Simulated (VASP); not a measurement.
All values below come from PBEsol GGA, VASP's PBE PAW potentials (set 64) (plane waves; VASP 6.6.1).

The input files of a VASP run:

**POSCAR**
```
Li
1
    2.7249142872     0.0000000000     0.0000000000
    0.0000000000     2.7249142872     0.0000000000
    0.0000000000     0.0000000000     2.7249142872
Li
1
Direct
  0.0000000000   0.0000000000   0.0000000000
```

KPOINTS:
```
k-points along high-symmetry lines
15
Line-mode
Reciprocal
  0.000000   0.000000   0.000000 ! GAMMA
  0.000000   0.500000   0.000000 ! X

  0.000000   0.500000   0.000000 ! X
  0.500000   0.500000   0.000000 ! M

  0.500000   0.500000   0.000000 ! M
  0.000000   0.000000   0.000000 ! GAMMA

  0.000000   0.000000   0.000000 ! GAMMA
  0.500000   0.500000   0.500000 ! R

  0.500000   0.500000   0.500000 ! R
  0.000000   0.500000   0.000000 ! X

  0.500000   0.500000   0.500000 ! R
  0.500000   0.500000   0.000000 ! M
```

INCAR:
```
SYSTEM=Li
PREC=Accurate; ENCUT=520; LREAL=.False.
LASPH=.True.; ICHARG=11
EDIFF=1E-7; NELM=100; ALGO=Normal
ISMEAR=0; SIGMA=0.05
GGA=PS
LWAVE=.False.; LCHARG=.False.; LORBIT=11
```

POTCAR, in this order: Li_sv (PBE.64 set). Program: vasp_std. Read from the step before: CHGCAR.

Output

### OSZICAR
```
       N       E                     dE             d eps       ncg     rms          rms(c)
DAV:   1    -0.219850583425E+00   -0.21985E+00   -0.71893E+02   910   0.413E+02
DAV:   2    -0.218291358667E+01   -0.19631E+01   -0.19559E+01  1270   0.567E+01
DAV:   3    -0.234118536019E+01   -0.15827E+00   -0.15824E+00  1185   0.887E+00
DAV:   4    -0.234396415219E+01   -0.27788E-02   -0.27788E-02  1190   0.144E+00
DAV:   5    -0.234401126855E+01   -0.47116E-04   -0.47116E-04  1145   0.136E-01
DAV:   6    -0.234401196067E+01   -0.69212E-06   -0.69209E-06  1210   0.146E-02
DAV:   7    -0.234401197595E+01   -0.15274E-07   -0.15291E-07  1045   0.174E-03
   1 F= -.23440120E+01 E0= -.23439767E+01  d E =-.704627E-04
```

File OUTCAR:
```
 val. band max:        0.7758453934   @ k =   0.2143   0.5000   0.0000

 cond. band min:       0.9237813514   @ k =   0.2857   0.2857   0.2857



 k-point     1 :       0.0000    0.0000    0.0000
  band No.  band energies     occupation
      1     -45.5663      2.00000
      2      -2.8915      2.00000
      3      12.6295      0.00000
      4      12.6295      0.00000
      5      12.6295      0.00000

 k-point     2 :       0.0000    0.0357    0.0000
  band No.  band energies     occupation
      1     -45.5661      2.00000
      2      -2.8725      2.00000
      3      12.1673      0.00000
      4      12.6521      0.00000
      5      12.6521      0.00000

 k-point     3 :       0.0000    0.0714    0.0000
  band No.  band energies     occupation
      1     -45.5653      2.00000
      2      -2.8158      2.00000
      3      11.2663      0.00000
      4      12.7198      0.00000
      5      12.7198      0.00000

 k-point     4 :       0.0000    0.1071    0.0000
  band No.  band energies     occupation
      1     -45.5639      2.00000
      2      -2.7209      2.00000
      3      10.2834      0.00000
      4      12.8322      0.00000
      5      12.8322      0.00000

 k-point     5 :       0.0000    0.1429    0.0000
  band No.  band energies     occupation
      1     -45.5621      2.00000
      2      -2.5886      2.00000
      3       9.3037      0.00000
      4      12.9882      0.00000
      5      12.9882      0.00000

 k-point     6 :       0.0000    0.1786    0.0000
  band No.  band energies     occupation
      1     -45.5599      2.00000
      2      -2.4194      2.00000
      3       8.3526      0.00000
      4      13.1864      0.00000
      5      13.1864      0.00000

 k-point     7 :       0.0000    0.2143    0.0000
  band No.  band energies     occupation
      1     -45.5576      2.00000
      2      -2.2145      2.00000
      3       7.4406      0.00000
      4      13.4245      0.00000
...
```

The density is held fixed in this step, so its total energy and stress have no physical meaning. This crystal is a metal, with an odd number of electrons per cell and no spin polarization. The band edges printed above are only the highest filled and lowest empty levels among the k-points on the path, and the space between them is no band gap.

The structure was generated: Li was put into the simple-cubic type (Pm-3m), which need not be its known phase. It was relaxed first, which changed the volume by -15 %.
